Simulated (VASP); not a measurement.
# MoSeS in VASP: further runs

Runs on MoSeS. Level: PBE. Tasks: relaxation of cell and atoms.

Everything below comes from runs of VASP 6.6.1. Logs are shortened: lines on timing, memory, paths and dates and some standing lists are left out, and cuts for length are marked.

## 1. Starting point

The cell holds a slab with vacuum, 3 atoms: a = 3.252 Å, b = 3.252 Å, c = 21.229 Å, α = 90.00°, β = 90.00°, γ = 120.00°.

The cell was built by a generator and needn't be a form met in nature.

## 2. Relaxation of cell and atoms, PBE, collinear spin, ferromagnetic start

Contents of INCAR:

```
SYSTEM = MoSeS
PREC = Accurate
ENCUT = 600
EDIFF = 1E-7
ISMEAR = 0
SIGMA = 0.03
LREAL = .False.
LASPH = .True.
NELM = 150
ALGO = Normal
ISIF = 3
LWAVE = .False.
LCHARG = .False.
ISPIN = 2
MAGMOM = 1 0 0
LORBIT = 11
LMAXMIX = 4
GGA = PE
IBRION = 2
NSW = 90
EDIFFG = -0.005
AMIX = 0.2
BMIX = 1E-4
AMIX_MAG = 0.8
BMIX_MAG = 1E-4
LATTICE_CONSTRAINTS = .TRUE. .TRUE. .FALSE.
```

Contents of KPOINTS:

```
Automatic mesh
0
Gamma
  12 12 1
  0 0 0
```

Contents of POSCAR:

```
MoSeS                                   
1.0
    3.2523569328      0.0000000000      0.0000000000
   -1.6261784664      2.8166237259      0.0000000000
    0.0000000000      0.0000000000     21.2290008000
  Mo              S               Se            
     1     1     1
Direct
     0.0000000000000000    0.0000000000000000    0.5028114914314554
     0.3333333300000021    0.6666666699999979    0.5747513062907269
     0.3333333300000021    0.6666666699999979    0.4224372022778177
```

Potentials or basis: VASP PAW PBE potentials, release 64 (Mo_sv, S, Se).

On the command line:

```sh
cat potpaw_PBE.64/Mo_sv/POTCAR potpaw_PBE.64/S/POTCAR potpaw_PBE.64/Se/POTCAR > POTCAR
mpirun -np 1 vasp_std > vasp.out
```

OUTCAR:

```text
SYSTEM = MoSeS
   PREC = Accurate
   ENCUT = 600
   EDIFF = 1E-7
   ISMEAR = 0
   LREAL = .False.
   LASPH = .True.
   NELM = 150
   ISIF = 3
   ISPIN = 2
   LORBIT = 11
   GGA = PE
   IBRION = 2
   NSW = 90
   EDIFFG = -0.005
   AMIX = 0.2
   AMIX_MAG = 0.8

 ion  position               nearest neighbor table
   1  0.000  0.000  0.503-   2 2.42   2 2.42   2 2.42   3 2.54   3 2.54   3 2.54
   2  0.333  0.667  0.575-   1 2.42   1 2.42   1 2.42
   3  0.333  0.667  0.422-   1 2.54   1 2.54   1 2.54

  LATTYP: Found a hexagonal cell.
 ALAT       =     3.2523569328
 C/A-ratio  =     6.5272666065

  Lattice vectors:

 A1 = (   3.2523569328,   0.0000000000,   0.0000000000)
 A2 = (  -1.6261784664,   2.8166237259,   0.0000000000)
 A3 = (   0.0000000000,   0.0000000000,  21.2290008000)

Analysis of symmetry for initial positions (statically):
=====================================================================
 Subroutine PRICEL returns:
 Original cell was already a primitive cell.

 Routine SETGRP: Setting up the symmetry group for a
 hexagonal supercell.

 Subroutine GETGRP returns: Found  6 space group operations
 (whereof  6 operations were pure point group operations)
 out of a pool of 24 trial point group operations.

The static configuration has the point symmetry C_3v.

Analysis of symmetry for dynamics (positions and initial velocities):
=====================================================================
 Subroutine PRICEL returns:
 Original cell was already a primitive cell.

 Routine SETGRP: Setting up the symmetry group for a
 hexagonal supercell.

 Subroutine GETGRP returns: Found  6 space group operations
 (whereof  6 operations were pure point group operations)
 out of a pool of 24 trial point group operations.

The dynamic configuration has the point symmetry C_3v.

Analysis of structural, dynamic, and magnetic symmetry:
=====================================================================
 Subroutine PRICEL returns:
 Original cell was already a primitive cell.

 Routine SETGRP: Setting up the symmetry group for a
 hexagonal supercell.

 Subroutine GETGRP returns: Found  6 space group operations
 (whereof  6 operations were pure point group operations)
 out of a pool of 24 trial point group operations.

The overall configuration has the point symmetry C_3v.

 Subroutine INISYM returns: Found  6 space group operations
 (whereof  6 operations are pure point group operations),
 and found     1 'primitive' translations

----------------------------------------------------------------------------------------

                                     Primitive cell

  volume of cell :     194.4718

  direct lattice vectors                    reciprocal lattice vectors
     3.252356933  0.000000000  0.000000000     0.307469328  0.177517499  0.000000000
    -1.626178466  2.816623726  0.000000000     0.000000000  0.355034998  0.000000000
     0.000000000  0.000000000 21.229000800     0.000000000  0.000000000  0.047105373

  length of vectors
     3.252356933  3.252356933 21.229000800     0.355034998  0.355034998  0.047105373

  position of ions in fractional coordinates (direct lattice)
     0.000000000  0.000000000  0.502811491
     0.333333330  0.666666670  0.574751306
     0.333333330  0.666666670  0.422437202

  ion indices of the primitive-cell ions
   primitive index   ion index
                 1           1
                 2           2
                 3           3

----------------------------------------------------------------------------------------

 KPOINTS: Automatic mesh

Automatic generation of k-mesh.
 Grid dimensions read from file:
 generate k-points for:   12   12    1

 Generating k-lattice:

  Cartesian coordinates                     Fractional coordinates (reciprocal lattice)
     0.025622444  0.014793125  0.000000000     0.083333333  0.000000000  0.000000000
     0.000000000  0.029586250  0.000000000     0.000000000  0.083333333  0.000000000
     0.000000000  0.000000000  0.047105373     0.000000000  0.000000000  1.000000000

  Length of vectors
     0.029586250  0.029586250  0.047105373

  Shift w.r.t. Gamma in fractional coordinates (k-lattice)
     0.000000000  0.000000000  0.000000000

 Subroutine IBZKPT returns following result:
 ===========================================

 Found     19 irreducible k-points:

 Following reciprocal coordinates:
            Coordinates               Weight
  0.000000  0.000000  0.000000      1.000000
  0.083333 -0.000000  0.000000      6.000000
  0.166667 -0.000000  0.000000      6.000000
  0.250000 -0.000000  0.000000      6.000000
  0.333333  0.000000  0.000000      6.000000
  0.416667 -0.000000  0.000000      6.000000
[... 11 lines left out ...]
  0.333333  0.250000  0.000000     12.000000
  0.333333  0.333333  0.000000      2.000000
   k-points           NKPTS =     19   k-points in BZ     NKDIM =     19   number of bands    NBANDS=     18
   number of dos      NEDOS =    301   number of ions     NIONS =      3
   total plane-waves  NPLWV = 141120
   dimension x,y,z NGX =    28 NGY =   28 NGZ =  180
   dimension x,y,z NGXF=    56 NGYF=   56 NGZF=  360
   ions per type =               1   1   1
   NGX,Y,Z   is equivalent  to a cutoff of  14.31, 14.31, 14.10 a.u.
   NGXF,Y,Z  is equivalent  to a cutoff of  28.62, 28.62, 28.19 a.u.
 SYSTEM =  MoSeS
   PREC   = accura    normal or accurate (medium, high low for compatibility)
   ISTART =      0    job   : 0-new  1-cont  2-samecut
   ICHARG =      2    charge: 1-file 2-atom 10-const
   ISPIN  =      2    spin polarized calculation?
   LNONCOLLINEAR =      F non collinear calculations
   LSORBIT =      F    spin-orbit coupling
   LASPH  =      T    aspherical Exc in radial PAW
   ENCUT  =  600.0 eV  44.10 Ry    6.64 a.u.   6.50  6.50 42.40*2*pi/ulx,y,z
   NELM   =    150;   NELMIN=  2; NELMDL= -5     # of ELM steps
   EDIFF  = 0.1E-06   stopping-criterion for ELM
   LREAL  =      F    real-space projection
   EDIFFG = -.5E-02   stopping-criterion for IOM
   NSW    =     90    number of steps for IOM
   IBRION =      2    ionic relax: 0-MD 1-quasi-New 2-CG
   NFREE  =      1    steps in history (QN), initial steepest desc. (CG)
   ISIF   =      3    stress and relaxation
   ISYM   =      2    0-nonsym 1-usesym 2-fastsym
   POTIM  = 0.5000    time-step for ionic-motion
   TEBEG  =    0.0;   TEEND  =   0.0 temperature during run
   PSTRESS=    0.0 pullay stress
   NELECT =      26.0000    total number of electrons
   NUPDOWN=      -1.0000    fix difference up-down
   EMIN   =  10.00;   EMAX   =-10.00  energy-range for DOS
   EFERMI =   0.00;   METHOD = LEGACY
   ISMEAR =     0;   SIGMA  =   0.03  broadening in eV -4-tet -1-fermi 0-gaus
   EFERMI_NEDOS =   21; number of points for ismear=-14 and -15
   IALGO  =     38    algorithm
   IMIX   =      4    mixing-type and parameters
     AMIX     =   0.20;   BMIX     =  0.00
     AMIX_MAG =   0.80;   BMIX_MAG =  0.00
  volume/ion in A,a.u.               =      64.82       437.45
  Fermi-wavevector in a.u.,A,eV,Ry     =   0.837106  1.581901  9.534233  0.700746
  Thomas-Fermi vector in A             =   1.950941
   LORBIT       =     11    0 simple, 1 ext, 2 COOP (PROOUT), +10 PAW based schemes
   GGA     = PE    functional components
   LHFCALC =     F    Hartree Fock is set to
   AEXX    =    0.0000 exact exchange contribution
   IVDW    =     0    specifies the selected vdW correction
   LEPSILON=     F    determine dielectric tensor
   LRPA    =     F    only Hartree local field effects (RPA)
 conjugate gradient relaxation of ions
 spin polarized calculation
 Gauss-broadening in eV      SIGMA  =   0.03
  energy-cutoff  :      600.00
  volume of cell :      194.47
 maximum number of plane-waves:      6565
 NGX is ok and might be reduce to    28
   NGX = 13   NGY = 13   NGZ = 85

--------------------------------------- Ionic step        1  -------------------------------------------

 number of electron      26.0000001 magnetization      -0.0000095

 number of electron      26.0000001 magnetization       0.0000025

 Free energy of the ion-electron system (eV)
  ---------------------------------------------------
  ext. energy  EPLUGINS =         0.00000000
  ---------------------------------------------------
  free energy    TOTEN  =       -20.89460172 eV

  energy without entropy =      -20.89460172  energy(sigma->0) =      -20.89460172

------------------------ aborting loop because EDIFF is reached ----------------------------------------

  FORCE on cell =-STRESS in cart. coord.  units (eV):
  Direction    XX          YY          ZZ          XY          YZ          ZX
  --------------------------------------------------------------------------------------
  -------------------------------------------------------------------------------------
  Total       -0.0331728     -0.0331728     -0.0389982      0.0000000      0.0000000      0.0000000
  in kB       -0.2732980     -0.2732980     -0.3212912      0.0000000      0.0000000      0.0000000
  external PRESSURE =      -0.2892957 kB  Pullay stress =       0.0000000 kB
[... 63 lines left out ...]
--------------------------------------- Ionic step        3  -------------------------------------------

 number of electron      26.0000001 magnetization       0.0000000

 number of electron      26.0000001 magnetization      -0.0000000

 Free energy of the ion-electron system (eV)
  ---------------------------------------------------
  ext. energy  EPLUGINS =         0.00000000
  ---------------------------------------------------
  free energy    TOTEN  =       -20.89461321 eV

  energy without entropy =      -20.89461321  energy(sigma->0) =      -20.89461321

 E-fermi :  -1.9691     XC(G=0):  -3.6642

 val. band max:       -2.1030220348   @ k =   0.0000   0.0000   0.0000
 cond. band min:      -0.5399930407   @ k =   0.3333   0.3333   0.0000
 fundamental gap:      1.5630289941
 Fermi energy:        -1.9691253760

 spin component 1

 k-point     1 :       0.0000    0.0000    0.0000
  band No.  band energies     occupation
      1     -62.9317      1.00000
      2     -37.0748      1.00000
      3     -36.8922      1.00000
      4     -36.8922      1.00000
      5     -16.2739      1.00000
      6     -14.9880      1.00000
[... 10 lines left out ...]
     17       1.0287      0.00000
     18       2.7367      0.00000
[... 360 lines left out ...]
      1     -62.9000      1.00000
      2     -37.1162      1.00000
      3     -37.0815      1.00000
      4     -37.0065      1.00000
      5     -14.2065      1.00000
      6     -13.9801      1.00000
[... 10 lines left out ...]
     17       2.4968      0.00000
     18       4.8139      0.00000
 Fermi energy:        -1.9691253760

 spin component 2

 k-point     1 :       0.0000    0.0000    0.0000
  band No.  band energies     occupation
      1     -62.9317      1.00000
      2     -37.0748      1.00000
      3     -36.8922      1.00000
      4     -36.8922      1.00000
      5     -16.2739      1.00000
      6     -14.9880      1.00000
[... 10 lines left out ...]
     17       1.0287      0.00000
     18       2.7367      0.00000
[... 406 lines left out ...]
  FREE ENERGIE OF THE ION-ELECTRON SYSTEM (eV)
  ---------------------------------------------------
  free  energy   TOTEN  =       -20.8946132115 eV

  energy  without entropy=      -20.8946132115  energy(sigma->0) =      -20.89461321

 reached required accuracy - stopping structural energy minimisation

 total charge

# of ion       s       p       d       tot
------------------------------------------
    1        2.278   6.196   3.923  12.397
    2        1.360   2.333   0.000   3.693
    3        1.480   2.328   0.062   3.869
--------------------------------------------------
tot          5.118  10.857   3.985  19.960

 magnetization (x)

# of ion       s       p       d       tot
------------------------------------------
    1        0.000  -0.000   0.000   0.000
    2        0.000  -0.000   0.000  -0.000
    3       -0.000  -0.000  -0.000  -0.000
--------------------------------------------------
tot          0.000  -0.000   0.000   0.000
```

It took 8.5 min on 1 thread of AMD EPYC 7R13 (Zen 3), shared host; peak memory 0.54 GiB.

What came out:

| Property | Result |
| --- | --- |
| Free energy | -20.8946 eV |
| Relaxed volume | 64.79 Å³/atom |
| Relaxed cell | a = 3.251 Å, b = 3.251 Å, c = 21.229 Å, α = 90.00°, β = 90.00°, γ = 120.00° |
| Space group after relaxing (to 0.05 Å) | P3m1 (No. 156) |
| Energy gained by relaxing | 0.0 meV/atom |
| Ionic steps | 3 |
| Band gap on the k mesh | 1.56 eV, indirect (least direct gap 1.57 eV) |
| Net moment | 0.00 μB per cell |
| Valence electrons inside the program's atomic spheres | Mo 12.40; S 3.69; Se 3.87 |

Forces on the atoms (eV/Å):
```
Mo   0.000  0.000 -0.001
S    0.000  0.000  0.003
Se   0.000  0.000 -0.002
```

Final structure:
```
Mo S Se
1.0
     3.25139    0.00000    0.00000
    -1.62569    2.81578    0.00000
     0.00000    0.00000   21.22900
Mo S Se
1 1 1
Cartesian
  0.0000 0.0000 10.6743
  0.0000 1.8772 12.2012
  0.0000 1.8772 8.9680
```

## 3. Relaxation of cell and atoms, PBE, collinear spin, ferromagnetic start

This run uses another cell than the first one, of 72.50 Å³/atom, 1.118 times its volume.

Contents of INCAR:

```
ALGO = Normal
AMIX = 0.2
AMIX_MAG = 0.8
BMIX = 1E-4
BMIX_MAG = 1E-4
EDIFF = 1E-6
EDIFFG = -0.01
ENCUT = 600
GGA = PE
IBRION = 2
ISIF = 3
ISMEAR = 0
ISPIN = 2
KPAR = 4
LASPH = True
LATTICE_CONSTRAINTS = .TRUE. .TRUE. .FALSE.
LCHARG = False
LMAXMIX = 4
LORBIT = 11
LREAL = False
LWAVE = False
MAGMOM = 1 0 0
NELM = 150
NSW = 90
PREC = Accurate
SIGMA = 0.03
```

Contents of KPOINTS:

```
k-points
0
Gamma
  12 12 1
```

Contents of POSCAR:

```
MoSeS
1.0
    3.4394182400      0.0000000000      0.0000000000
   -1.7197091200      2.9786235700      0.0000000000
    0.0000000000      0.0000000000     21.2290008000
Mo S Se
1 1 1
Direct
    0.0000000000      0.0000000000      0.5000000000
    0.3333333300      0.6666666700      0.5760516400
    0.3333333300      0.6666666700      0.4239483600
```

Potentials or basis: VASP PAW PBE potentials, release 64 (Mo_sv, S, Se).

On the command line:

```sh
cat potpaw_PBE.64/Mo_sv/POTCAR potpaw_PBE.64/S/POTCAR potpaw_PBE.64/Se/POTCAR > POTCAR
mpirun -np 4 vasp_std > vasp.out
```

It took 12 min on 4 MPI ranks of Intel Xeon Platinum 8175M at 2.50GHz (Skylake/Cascade Lake), shared host; peak memory 0.62 GiB.

It converged, with:

```yaml
Free_energy: -20.8964 eV
Relaxed_volume: 64.82 Å³/atom
Relaxed_cell: a = 3.252 Å, b = 3.252 Å, c = 21.229 Å, α = 90.00°, β = 90.00°, γ = 120.00°
Space_group_after_relaxing_to_0.05_Å: P3m1 (No. 156)
Energy_gained_by_relaxing: 129.2 meV/atom
Ionic_steps: 8
Largest_force_after_relaxing: 0.008 eV/Å
Band_gap_on_the_k_mesh: 1.56 eV, indirect (least direct gap 1.57 eV)
Net_moment: 0.00 μB per cell
Valence_electrons_inside_the_program's_atomic_spheres: Mo 12.40; S 3.69; Se 3.87
```

Forces on the atoms (eV/Å):
```
Mo   0.000  0.000  0.003
S    0.000  0.000 -0.008
Se   0.000  0.000  0.005
```

The path:
```tsv
step	energy change (eV)	largest force (eV/Å)	pressure (GPa)	volume (Å³)
1	0.0000	1.9134	-3.07	217.49
2	-0.1872	2.2711	3.63	184.10
3	-0.3785	0.3828	0.22	196.67
4	-0.3784	0.3883	0.29	196.26
5	-0.3858	0.2011	0.07	195.40
6	-0.3867	0.2141	-0.03	194.99
7	-0.3872	0.1634	-0.02	194.09
8	-0.3877	0.0078	-0.02	194.47
```

Final structure:
```cif
data_structure
_symmetry_space_group_name_H-M 'P 1'
_symmetry_Int_Tables_number 1
_cell_length_a 3.2524
_cell_length_b 3.2524
_cell_length_c 21.2290
_cell_angle_alpha 90.000
_cell_angle_beta 90.000
_cell_angle_gamma 120.000
_cell_volume 194.47
loop_
_atom_site_label
_atom_site_type_symbol
_atom_site_fract_x
_atom_site_fract_y
_atom_site_fract_z
_atom_site_occupancy
Mo1 Mo 0.00000 0.00000 0.50281 1
S1 S 0.33333 0.66667 0.57475 1
Se1 Se 0.33333 0.66667 0.42244 1
```

Levels at points of the mesh, in eV from the valence-band top:
Spin up:
| k point | band 9 | band 10 | band 11 | band 12 | band 13 | band 14 | band 15 | band 16 | band 17 | band 18 |
| --- | --- | --- | --- | --- | --- | --- | --- | --- | --- | --- |
| (0.00, 0.00, 0.00) | -2.45 | -1.88 | -1.19 | -1.19 | 0.00 | 2.80 | 2.80 | 3.13 | 3.13 | 4.84 |
| (0.50, 0.00, 0.00) | -3.87 | -2.95 | -1.86 | -0.76 | -0.61 | 2.07 | 2.49 | 3.68 | 4.16 | 5.83 |
Spin down:
```
           k point  band 11  band 12  band 13  band 14  band 15  band 16
(0.00, 0.00, 0.00)    -1.19    -1.19     0.00     2.80     2.80     3.13
(0.50, 0.00, 0.00)    -1.86    -0.76    -0.61     2.07     2.49     3.68
```

Expect the measured gap to be larger: semilocal functionals such as PBE lack the derivative discontinuity.

(Part 1 of 2 ends here.)
